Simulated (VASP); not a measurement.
Set up this calculation in VASP 6.6.1, as the native input.

- Task: single point
- Functional: PBE
- Potentials or basis: VASP PAW PBE potentials, release 64 (Hf_pv, O)
- Cutoff: 520 eV
- k mesh: 2 × 1 × 2, shifted
- Occupations: gaussian, width 0.1 eV
- Spin: no spin polarisation
- Dipole correction: no
- Further INCAR settings: LREAL = Auto; ALGO = Normal; EDIFF = 1e-06; NBANDS = 81; ISYM = 0

The structure of HfO2 lies in POSCAR:

```
HfO2
1.0
    5.9872780778      0.0047119341     -0.0029361142
   -0.0007967143      6.2347764134     -0.4059933141
    0.0025021947     -0.3747305803      5.8532134290
Hf O
6 12
Direct
    0.2629601575      0.2592350190      0.8857705957
    0.7630030553      0.0083479744      0.8025703559
    0.6782802048      0.5960600386      0.0906237676
    0.4218917272      0.0534788697      0.3630702221
    0.9217983723      0.2140092657      0.3251950603
    0.1782889054      0.6713557742      0.5972576405
    0.1737539621      0.0468127599      0.1295175448
    0.0131642492      0.9647994797      0.5562653656
    0.6736860894      0.2206916287      0.5586821081
    0.8654906136      0.6937856107      0.8205106716
    0.4183927774      0.9815075115      0.7292722230
    0.2035971034      0.3237502914      0.5317342267
    0.9152169461      0.5481740311      0.3352360179
    0.7037063558      0.9436460331      0.1565077481
    0.9181966123      0.2861387085      0.9590096775
    0.4152822916      0.7192725965      0.3528725332
    0.3654748345      0.5736763740      0.8675414143
    0.5131015518      0.3026782178      0.1319435848
```

The input as run:

INCAR

```
SYSTEM = HfO2
PREC = Accurate
ENCUT = 520
EDIFF = 1E-6
ISMEAR = 0
SIGMA = 0.1
LREAL = Auto
LASPH = .True.
NELM = 80
ALGO = Normal
ISIF = 2
LWAVE = .False.
LCHARG = .False.
GGA = PE
NBANDS = 81
ISYM = 0
```

KPOINTS

```
Automatic mesh
0
Gamma
  2 1 2
  0.5 0 0.5
```

Potentials or basis: VASP PAW PBE potentials, release 64 (Hf_pv, O).

Command:

```bash
$ cat potpaw_PBE.64/Hf_pv/POTCAR potpaw_PBE.64/O/POTCAR > POTCAR
$ mpirun -np 1 vasp_std > vasp.out
```

It gave:

The pressure is -2.8 GPa, the largest force is 0.172 eV/Å and the band gap on the k mesh is 4.53 eV.

Caveat: the k points lie up to 1.01 Å⁻¹ apart; the atoms stand as in a frame of molecular dynamics; spin-orbit coupling is left out, which moves the levels of the heavy elements.

It took 33 s on 1 thread of Intel(R) Xeon(R) 6975P-C (Granite Rapids) (shared host), peak memory 0.31 GiB.
